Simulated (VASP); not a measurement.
Here is the system:

Space group P3₁21 (No. 152); a = b = 4.534 Å, c = 5.957 Å, α = β = 90.00°, γ = 120.00°

| atom | site | symmetry | x | y | z |
|---|---|---|---|---|---|
| Te | 3a | .2. | 0.7337 | 0.7337 | 0.0000 |

Calculation: PBE GGA, VASP's PBE PAW potentials (set 64) (plane waves; VASP). Run with 480 eV cut-off, 6×6×4 Γ-centred mesh, Gaussian smearing of 0.050 eV, potentials Te.

Each relaxation starts from this cell; other phases were not tried.

Task: The cell is relaxed at 2 GPa. What happens?

Result: The volume per atom goes from 35.35 to 32.53 Å³ (-8.0 %), and the cell becomes a = b = 4.343 Å, c = 5.975 Å, α = β = 90.00°, γ = 120.00°, space group P3_121. The gap on the mesh goes from 0.23 to 0.03 eV.

Task: The cell is relaxed at 10 GPa. What happens?

Result: The volume per atom goes from 35.35 to 27.78 Å³ (-21.4 %), and the cell becomes a = b = 3.973 Å, c = 6.097 Å, α = β = 90.00°, γ = 120.00°, space group P3_121. The gap on the mesh, 0.23 eV at the start, closes.

Failed runs are left out, and for metals the shear rows, which the mesh's noise covers.

The compound is Te in the trig structure.
